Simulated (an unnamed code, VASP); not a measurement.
# Al21In3Ga32N56 (GaN/AlInN (0001) stack, 3 of 24 barrier cations In): VASP beside the unnamed code

Aim: how closely do two programs agree when they are given the same cell, functional and k mesh? The structure shown is the start of the unnamed-code relaxation below; VASP solves that cell, so the two are compared at the walk's first step.

Main program and level: unnamed code; plane waves, with VASP 6.6.1 beside it; PBE.

## Step 1: The structure

The cell holds 112 atoms: 32 Ga, 56 N, 21 Al and 3 In. Cell: a = 6.440 Å, b = 6.440 Å, c = 35.960 Å, α = 90.0°, β = 90.0°, γ = 120.0°. It derives from GaN (wurtzite GaN). Wurtzite (0001) bilayers, 2 x 2 surface cells at the lattice constant of GaN (3.22 A): 8 of GaN and 6 of AlN with 3 of 24 Al given to In at random, periodic; (so at first; earlier steps may have moved the atoms), displaced by a Gaussian of 0.015 A. Lattice constants are starting values near those of PBE. The structure's axis is c.

## Step 2: unnamed code: relaxation, PBE

The unnamed code runs on its default PAW (the set named soft_2) files.

The two programs are compared at the cell with which this relaxation starts, whose forces are those of its first step.

input.yaml reads:

```yaml
crystal:
  lattice:
    - [6.44, 0.0, 0.0]
    - [-3.22, 5.5772, 0.0]
    - [0.0, 0.0, 35.96]
  atoms:
    - { symbol: Ga, position: [0.16963, 0.33169, 0.01758] }
    - { symbol: "N", position: [0.16533, 0.33566, 0.0719] }
    - { symbol: Ga, position: [0.00304, 0.99795, 0.09079] }
    - { symbol: "N", position: [0.00139, 0.00393, 0.14486] }
    - { symbol: Ga, position: [0.1654, 0.3323, 0.16399] }
    - { symbol: "N", position: [0.16387, 0.33287, 0.21821] }
    - { symbol: Ga, position: [0.00088, 0.00157, 0.23591] }
    - { symbol: "N", position: [0.00388, 0.00242, 0.29164] }
    - { symbol: Ga, position: [0.16785, 0.33149, 0.30918] }
    - { symbol: "N", position: [0.16413, 0.33261, 0.36451] }
    - { symbol: Ga, position: [0.99786, 0.99893, 0.3818] }
    - { symbol: "N", position: [0.99713, 0.99819, 0.43715] }
    - { symbol: Ga, position: [0.16438, 0.33396, 0.45564] }
    - { symbol: "N", position: [0.16814, 0.33282, 0.50964] }
    - { symbol: Ga, position: [0.00054, 0.00455, 0.52783] }
    - { symbol: "N", position: [0.99877, 0.00051, 0.58375] }
    - { symbol: Al, position: [0.16778, 0.33499, 0.59912] }
    - { symbol: "N", position: [0.16431, 0.33026, 0.65225] }
    - { symbol: Al, position: [0.0003, 0.00158, 0.66887] }
    - { symbol: "N", position: [0.00255, 0.00077, 0.72228] }
    - { symbol: Al, position: [0.16659, 0.3367, 0.73826] }
    - { symbol: "N", position: [0.16663, 0.33465, 0.7914] }
    - { symbol: Al, position: [0.00468, 0.00409, 0.80848] }
    - { symbol: "N", position: [0.99481, 0.99612, 0.86075] }
    - { symbol: Al, position: [0.16822, 0.33569, 0.87722] }
    - { symbol: "N", position: [0.16154, 0.33251, 0.93082] }
    - { symbol: Al, position: [0.00156, 0.00205, 0.94651] }
    - { symbol: "N", position: [0.99978, 0.0005, 0.00017] }
    - { symbol: Ga, position: [0.16729, 0.83365, 0.01752] }
    - { symbol: "N", position: [0.16771, 0.83366, 0.07333] }
    - { symbol: Ga, position: [0.00304, 0.5005, 0.0905] }
    - { symbol: "N", position: [0.99908, 0.50114, 0.14575] }
    - { symbol: Ga, position: [0.16592, 0.83345, 0.16326] }
    - { symbol: "N", position: [0.16769, 0.83213, 0.21909] }
    - { symbol: Ga, position: [0.00174, 0.5016, 0.23592] }
    - { symbol: "N", position: [0.00139, 0.50199, 0.29104] }
    - { symbol: Ga, position: [0.16609, 0.83342, 0.30866] }
    - { symbol: "N", position: [0.16854, 0.83561, 0.36394] }
    - { symbol: Ga, position: [0.99905, 0.49647, 0.38208] }
    - { symbol: "N", position: [0.99774, 0.50302, 0.43732] }
    - { symbol: Ga, position: [0.16557, 0.83125, 0.45548] }
    - { symbol: "N", position: [0.16875, 0.82834, 0.51053] }
    - { symbol: Ga, position: [0.00425, 0.50091, 0.52731] }
    - { symbol: "N", position: [0.00177, 0.49951, 0.58262] }
    - { symbol: Al, position: [0.16454, 0.83481, 0.59933] }
    - { symbol: "N", position: [0.16591, 0.83473, 0.65191] }
    - { symbol: Al, position: [0.00193, 0.50013, 0.66844] }
    - { symbol: "N", position: [0.00093, 0.50234, 0.72223] }
    - { symbol: In, position: [0.16809, 0.8337, 0.73807] }
    - { symbol: "N", position: [0.16842, 0.83396, 0.79172] }
    - { symbol: In, position: [0.996, 0.49345, 0.808] }
    - { symbol: "N", position: [0.00569, 0.50119, 0.86091] }
    - { symbol: In, position: [0.16619, 0.83301, 0.87709] }
    - { symbol: "N", position: [0.16336, 0.83194, 0.93006] }
    - { symbol: Al, position: [0.00018, 0.4992, 0.94681] }
    - { symbol: "N", position: [0.00092, 0.50265, 9.0e-05] }
    - { symbol: Ga, position: [0.66922, 0.32823, 0.01753] }
    - { symbol: "N", position: [0.67217, 0.34013, 0.07276] }
    - { symbol: Ga, position: [0.4998, 0.99939, 0.09121] }
    - { symbol: "N", position: [0.50025, 0.00183, 0.14558] }
    - { symbol: Ga, position: [0.66412, 0.33418, 0.16372] }
    - { symbol: "N", position: [0.66953, 0.33304, 0.21832] }
    - { symbol: Ga, position: [0.50163, 0.00065, 0.23649] }
    - { symbol: "N", position: [0.50139, 0.00312, 0.29159] }
    - { symbol: Ga, position: [0.6726, 0.33632, 0.30951] }
    - { symbol: "N", position: [0.66369, 0.33495, 0.36447] }
    - { symbol: Ga, position: [0.50329, 0.00281, 0.38192] }
    - { symbol: "N", position: [0.50116, 0.99849, 0.43797] }
    - { symbol: Ga, position: [0.6612, 0.3286, 0.45426] }
    - { symbol: "N", position: [0.66309, 0.33032, 0.51083] }
    - { symbol: Ga, position: [0.49743, 0.99639, 0.52827] }
    - { symbol: "N", position: [0.49697, 0.99667, 0.58324] }
    - { symbol: Al, position: [0.66753, 0.33216, 0.59959] }
    - { symbol: "N", position: [0.66914, 0.33768, 0.6526] }
    - { symbol: Al, position: [0.50378, 0.00029, 0.66801] }
    - { symbol: "N", position: [0.50497, 0.99853, 0.72183] }
    - { symbol: Al, position: [0.66476, 0.33279, 0.73814] }
    - { symbol: "N", position: [0.66803, 0.33511, 0.79218] }
    - { symbol: Al, position: [0.49806, 0.99668, 0.80707] }
    - { symbol: "N", position: [0.4962, 0.9955, 0.8613] }
    - { symbol: Al, position: [0.66509, 0.3325, 0.87708] }
    - { symbol: "N", position: [0.66226, 0.33102, 0.93076] }
    - { symbol: Al, position: [0.50084, 0.99881, 0.94736] }
    - { symbol: "N", position: [0.49649, 0.99907, 0.9999] }
    - { symbol: Ga, position: [0.66277, 0.83854, 0.01795] }
    - { symbol: "N", position: [0.66699, 0.83885, 0.0731] }
    - { symbol: Ga, position: [0.50018, 0.49837, 0.0907] }
    - { symbol: "N", position: [0.49752, 0.50214, 0.14556] }
    - { symbol: Ga, position: [0.6686, 0.83657, 0.16363] }
    - { symbol: "N", position: [0.66765, 0.83408, 0.21827] }
    - { symbol: Ga, position: [0.50402, 0.50415, 0.23669] }
    - { symbol: "N", position: [0.50088, 0.49764, 0.29107] }
    - { symbol: Ga, position: [0.66497, 0.83665, 0.30913] }
    - { symbol: "N", position: [0.66888, 0.83123, 0.36411] }
    - { symbol: Ga, position: [0.50146, 0.50248, 0.38212] }
    - { symbol: "N", position: [0.50051, 0.50004, 0.43723] }
    - { symbol: Ga, position: [0.66418, 0.83355, 0.45487] }
    - { symbol: "N", position: [0.6672, 0.83466, 0.50973] }
    - { symbol: Ga, position: [0.4994, 0.4992, 0.52798] }
    - { symbol: "N", position: [0.50054, 0.49743, 0.58311] }
    - { symbol: Al, position: [0.6695, 0.82938, 0.59865] }
    - { symbol: "N", position: [0.66424, 0.83258, 0.65307] }
    - { symbol: Al, position: [0.4991, 0.49813, 0.66878] }
    - { symbol: "N", position: [0.50011, 0.50302, 0.72204] }
    - { symbol: Al, position: [0.66901, 0.83155, 0.73931] }
    - { symbol: "N", position: [0.66947, 0.83509, 0.79141] }
    - { symbol: Al, position: [0.49714, 0.49767, 0.80751] }
    - { symbol: "N", position: [0.49852, 0.50076, 0.86061] }
    - { symbol: Al, position: [0.6694, 0.8359, 0.87679] }
    - { symbol: "N", position: [0.66912, 0.83269, 0.93096] }
    - { symbol: Al, position: [0.50253, 0.50302, 0.94619] }
    - { symbol: "N", position: [0.5017, 0.5039, 0.99974] }
kpoints:
  mp_grid: { grid: [3, 3, 1] }
hamiltonian:
  xc: pbe
scf:
  occupations: { method: fermi_dirac, width: 0.025 }
output:
  forces: true
relax:
  f_tol: 0.04
  max_steps: 150
  cell: { fix: [a, b, alpha, beta, gamma] }
```

Command:

```console
> dft run input.yaml --threads 6 --pin off --max-ram 102400MiB --backend cuda --events-out ev --progress --plain --runs-dir out
```

Numbers of over 12 decimals in the logs are rounded to 6 here.

What it wrote:

```text
Engine: dft, x86_64-unknown-linux-gnu
Pseudopotentials: kind: paw
Pseudopotential: Ga, paw, valence charge 13, recommended cutoff 420 eV (normal), Ga.paw
Pseudopotential: N, paw, valence charge 5, recommended cutoff 420 eV (normal), N.paw
Pseudopotential: Al, paw, valence charge 3, recommended cutoff 420 eV (normal), Al.paw
Pseudopotential: In, paw, valence charge 13, recommended cutoff 420 eV (normal), In.paw
Functional definition: PBE
  parameter kappa = 0.804
  parameter beta = 0.066725
  exchange = pbe_x(kappa = kappa, mu = beta*pi^2/3)
  correlation = pbe_c(beta = beta)
device memory: the entry about to start is reckoned to put 26.6 GiB on a device that reports 78.6 GiB free
GPU FFT provider: cuFFT
GPU libraries: cuBLAS 13.8.2, cuFFT 12.4.0, cuSOLVER 12.3.4
Crystal: 112 atoms, lattice volume = 1291.581 Å³
Basis set: ecut = 420 eV, 25309 PW (Γ), exchange–correlation on 90×90×486 points (8 copies of the dense FFT grid, shifted against one another)
Bands: 511, of which v1, the nominal top of the filled ones, is band 399 counted from 1 (398 counted from 0)
Symmetry: 1 space group operations
Space group: P1 (ITA 1), of the structure as read, at distance tolerance 1.1e-4 Å
k-points: 5 of 9 (time reversal used)
Non-local potential: Ga, projectors of the file, l = 0: 2, l = 1: 2, l = 2: 3, l = 3: 1
Non-local potential: N, projectors of the file, l = 0: 2, l = 1: 2, l = 2: 1
Non-local potential: Al, projectors of the file, l = 0: 2, l = 1: 2, l = 2: 1
Non-local potential: In, projectors of the file, l = 0: 2, l = 1: 2, l = 2: 2, l = 3: 2
PAW form: soft (Blöchl's): semilocal exchange-correlation on the pseudo side does not see the compensation charge
PAW one-centre angular grid: Ga, 590 points (default); XC on 64 Gauss nodes
PAW one-centre angular grid: N, 110 points (default); XC on 64 Gauss nodes
PAW one-centre angular grid: Al, 110 points (default); XC on 64 Gauss nodes
PAW one-centre angular grid: In, 590 points (default); XC on 64 Gauss nodes
Initial density: superposition of atomic densities (neutral atoms: chi_scale 0, normalization atom), corrected by the library's trained network
Initial wavefunctions: pseudopotential atomic-orbital guess
GPU buffer pool allocated for 492075 grid points (all kernels)
GPU transforms: local potential and band sums: pruned to the plane-wave sphere, on 45×45×243
Functional: x = pbe(κ = 0.804, μ = 0.219515), c = pbe(β = 0.066725)
SCF iter   1: F=—  HF=-170719.464353 eV  |F-HF|=—  |Δ(HF+E_count)|=         —  Δρ=1.37e-3  dr2=5.80e-2  ethr=1.77e-3  ⟨swp⟩=6.0  Hψ=10103  notcnv=0  defer=95
preconditioner: auto → Resta (q_TF=auto, 2.518 Å⁻¹)  ε∞=4.5  [insulator: Δε(μ)=1.750 eV  Ē_g=15.665 eV  σ=0.025 eV  W_gap=1.00  n_scr=370 (ndim 8)  ℏωp=29.2 eV  f_vac=0.000  D(μ)=0.00/eV (n_scr^D=0)  ε∞_Penn≈4.5]
SCF iter   2: F=—  HF=-170719.466683 eV  |F-HF|=—  |Δ(HF+E_count)|=   2.33e-3  Δρ=7.73e-4  dr2=2.88e-2  ethr=7.26e-6  ⟨swp⟩=2.0  Hψ=4925  notcnv=0  defer=480
SCF iter   3: F=—  HF=-170719.466076 eV  |F-HF|=—  |Δ(HF+E_count)|=   6.06e-4  Δρ=3.04e-4  dr2=7.30e-3  ethr=3.60e-6  ⟨swp⟩=2.0  Hψ=2817  notcnv=0  defer=480
SCF iter   4: F=—  HF=-170719.464016 eV  |F-HF|=—  |Δ(HF+E_count)|=   2.06e-3  Δρ=1.62e-4  dr2=3.38e-3  ethr=9.15e-7  ⟨swp⟩=2.0  Hψ=3840  notcnv=0  defer=480
SCF iter   5: F=—  HF=-170719.463566 eV  |F-HF|=—  |Δ(HF+E_count)|=   4.50e-4  Δρ=8.14e-5  dr2=1.21e-3  ethr=4.24e-7  ⟨swp⟩=2.0  Hψ=3610  notcnv=0  defer=480
SCF iter   6: F=—  HF=-170719.463330 eV  |F-HF|=—  |Δ(HF+E_count)|=   2.35e-4  Δρ=4.03e-5  dr2=3.26e-4  ethr=1.52e-7  ⟨swp⟩=2.0  Hψ=2420  notcnv=0  defer=480
SCF iter   7: F=—  HF=-170719.463255 eV  |F-HF|=—  |Δ(HF+E_count)|=   7.52e-5  Δρ=2.42e-5  dr2=2.41e-5  ethr=4.08e-8  ⟨swp⟩=2.0  Hψ=2582  notcnv=0  defer=480
SCF iter   8: F=—  HF=-170719.464794 eV  |F-HF|=—  |Δ(HF+E_count)|=   1.54e-3  Δρ=1.47e-5  dr2=3.03e-6  ethr=3.02e-9  ⟨swp⟩=2.2  Hψ=4536  notcnv=0  defer=519
SCF iter   9: F=—  HF=-170719.464793 eV  |F-HF|=—  |Δ(HF+E_count)|=   1.34e-6  Δρ=6.03e-6  dr2=7.73e-7  ethr=3.79e-10  ⟨swp⟩=2.0  Hψ=4026  notcnv=0  defer=519
SCF iter  10: F=—  HF=-170719.464793 eV  |F-HF|=—  |Δ(HF+E_count)|=   5.87e-8  Δρ=1.99e-6  dr2=1.60e-7  ethr=9.69e-11  ⟨swp⟩=2.0  Hψ=4013  notcnv=0  defer=519
SCF iter  11: F=-170719.464793 eV  HF=-170719.464793 eV  |F-HF|=6.03e-8  |Δ(HF+E_count)|=   1.90e-8  Δρ=7.04e-7  dr2=6.48e-8  ethr=1.25e-11  ⟨swp⟩=3.2  Hψ=6567  notcnv=0
SCF 1 converged in 11 iterations: F = -170719.464793 eV  dr2 = 6.48e-8
  greatest PAW one-centre occupation: 0.995 electrons in one spin orbital (limit 2), on the Ga atom at site 28 (counted from 0), in its partial waves of l = 2
[...]
- { symbol: Ga, position: [8.95201643792689e-5, 1.5039311195543086e-5, 0.237242] }
    - { symbol: N, position: [8.719318454640414e-5, -3.974419174516007e-6, 0.291897] }
    - { symbol: Ga, position: [0.166793, 0.333340, 0.309502] }
    - { symbol: N, position: [0.166792, 0.333316, 0.364163] }
    - { symbol: Ga, position: [1.000078, 0.999963, 0.381764] }
    - { symbol: N, position: [1.000060, 0.999924, 0.436421] }
    - { symbol: Ga, position: [0.166594, 0.333208, 0.454027] }
    - { symbol: N, position: [0.166439, 0.333117, 0.508683] }
    - { symbol: Ga, position: [0.000370094, -0.000138249, 0.526428] }
    - { symbol: N, position: [1.000507, -0.000182485, 0.581269] }
    - { symbol: Al, position: [0.167458, 0.333775, 0.596621] }
    - { symbol: N, position: [0.168030, 0.334151, 0.649178] }
    - { symbol: Al, position: [-0.00289591, 0.00121602, 0.664880] }
    - { symbol: N, position: [-0.014604, 0.011866, 0.717034] }
    - { symbol: Al, position: [0.167645, 0.330847, 0.734638] }
    - { symbol: N, position: [0.181397, 0.320140, 0.787328] }
    - { symbol: Al, position: [-0.00183447, 0.0057111, 0.807408] }
    - { symbol: N, position: [0.986800, 1.019516, 0.859971] }
    - { symbol: Al, position: [0.168279, 0.333479, 0.880060] }
    - { symbol: N, position: [0.168582, 0.331638, 0.933149] }
    - { symbol: Al, position: [-0.00142644, 0.00106268, 0.950406] }
    - { symbol: N, position: [0.998282, 0.000900373, 0.00290032] }
    - { symbol: Ga, position: [0.166490, 0.832781, 0.019849] }
    - { symbol: N, position: [0.166716, 0.833217, 0.074764] }
    - { symbol: Ga, position: [0.000336619, 0.500462, 0.092645] }
    - { symbol: N, position: [1.000164, 0.500119, 0.147325] }
    - { symbol: Ga, position: [0.166788, 0.833371, 0.164982] }
    - { symbol: N, position: [0.166774, 0.833347, 0.219635] }
    - { symbol: Ga, position: [0.000107108, 0.500014, 0.237249] }
    - { symbol: N, position: [9.583815778502203e-5, 0.499999, 0.291903] }
    - { symbol: Ga, position: [0.166765, 0.833339, 0.309504] }
    - { symbol: N, position: [0.166763, 0.833317, 0.364159] }
    - { symbol: Ga, position: [1.000091, 0.499973, 0.381758] }
    - { symbol: N, position: [1.000086, 0.499958, 0.436412] }
    - { symbol: Ga, position: [0.166740, 0.833264, 0.454013] }
    - { symbol: N, position: [0.166715, 0.833222, 0.508659] }
    - { symbol: Ga, position: [0.000191739, 0.500176, 0.526424] }
    - { symbol: N, position: [0.000239432, 0.500260, 0.581249] }
    - { symbol: Al, position: [0.166576, 0.832931, 0.597165] }
    - { symbol: N, position: [0.166485, 0.832740, 0.650207] }
    - { symbol: Al, position: [-0.00194816, 0.495872, 0.665424] }
    - { symbol: N, position: [-0.012738, 0.474284, 0.718076] }
    - { symbol: In, position: [0.168563, 0.836895, 0.736233] }
    - { symbol: N, position: [0.179857, 0.859484, 0.795470] }
    - { symbol: In, position: [0.994651, 0.489062, 0.807984] }
    - { symbol: N, position: [-0.011611, 0.476533, 0.866712] }
    - { symbol: In, position: [0.172696, 0.845147, 0.879045] }
    - { symbol: N, position: [0.167558, 0.834880, 0.938264] }
    - { symbol: Al, position: [-0.00148173, 0.496805, 0.949524] }
[...]
- { symbol: Ga, position: [0.666970, 0.333983, 0.020560] }
[...]
- { symbol: Ga, position: [0.499594, 0.999938, 0.092634] }
[...]
- { symbol: Ga, position: [0.666856, 0.333291, 0.164979] }
[...]
- { symbol: Ga, position: [0.500126, 1.322089972851223e-5, 0.237241] }
[...]
- { symbol: Ga, position: [0.666740, 0.333341, 0.309502] }
[...]
- { symbol: Ga, position: [0.500095, -3.795029709252315e-5, 0.381764] }
[...]
- { symbol: Ga, position: [0.666827, 0.333207, 0.454027] }
[...]
- { symbol: Ga, position: [0.499701, 0.999864, 0.526428] }
[...]
- { symbol: Al, position: [0.666542, 0.333776, 0.596622] }
[...]
- { symbol: Al, position: [0.504341, 0.00121728, 0.664881] }
[...]
- { symbol: Al, position: [0.663441, 0.330849, 0.734638] }
[...]
- { symbol: Al, position: [0.507777, 1.005710, 0.807408] }
[...]
- { symbol: Al, position: [0.665445, 0.333482, 0.880060] }
[...]
- { symbol: Al, position: [0.502725, 1.001061, 0.950406] }
[...]
- { symbol: Ga, position: [0.666526, 0.832848, 0.020910] }
[...]
- { symbol: Ga, position: [0.500041, 0.499874, 0.092899] }
[...]
- { symbol: Ga, position: [0.666868, 0.833530, 0.164942] }
[...]
- { symbol: Ga, position: [0.500122, 0.500042, 0.237214] }
[...]
- { symbol: Ga, position: [0.666748, 0.833304, 0.309503] }
[...]
- { symbol: Ga, position: [0.500097, 0.499985, 0.381789] }
[...]
- { symbol: Ga, position: [0.666819, 0.833422, 0.454054] }
    - { symbol: N, position: [0.666865, 0.833522, 0.508735] }
    - { symbol: Ga, position: [0.499972, 0.499734, 0.526226] }
    - { symbol: N, position: [0.499924, 0.499626, 0.580871] }
    - { symbol: Al, position: [0.666294, 0.832364, 0.596396] }
    - { symbol: N, position: [0.665958, 0.831688, 0.648759] }
    - { symbol: Al, position: [0.500620, 0.501010, 0.665408] }
    - { symbol: N, position: [0.501044, 0.501850, 0.718437] }
    - { symbol: Al, position: [0.667474, 0.834713, 0.735464] }
    - { symbol: N, position: [0.666426, 0.832620, 0.789466] }
    - { symbol: Al, position: [0.499016, 0.497795, 0.806527] }
    - { symbol: N, position: [0.500893, 0.501543, 0.861293] }
    - { symbol: Al, position: [0.669062, 0.837881, 0.878425] }
    - { symbol: N, position: [0.667077, 0.833918, 0.932158] }
    - { symbol: Al, position: [0.500432, 0.500631, 0.949263] }
    - { symbol: N, position: [0.500577, 0.500941, 1.002148] }
```

It took 35 s on 1 × NVIDIA H100 80GB HBM3 with 6 threads of AMD EPYC 7R13 (Zen 3), shared host; peak memory 1.5 GiB.

(Continued in part 2 of 2.)

[Lines on the potential files, build, host, timing and source positions are cut from VASP's logs without a mark.]

[Logs are printed without paths, hosts, clocks, repeated set-up lines and the standing remarks that a program may print on its own settings, such as how far it seeks lower states.]

[Hosts, paths, dates, database ids (printed as entryN), source tags and the programs' standing remarks are cut or masked in the printed files.]

[VASP runs that did not converge can be left out without a line of their own.]
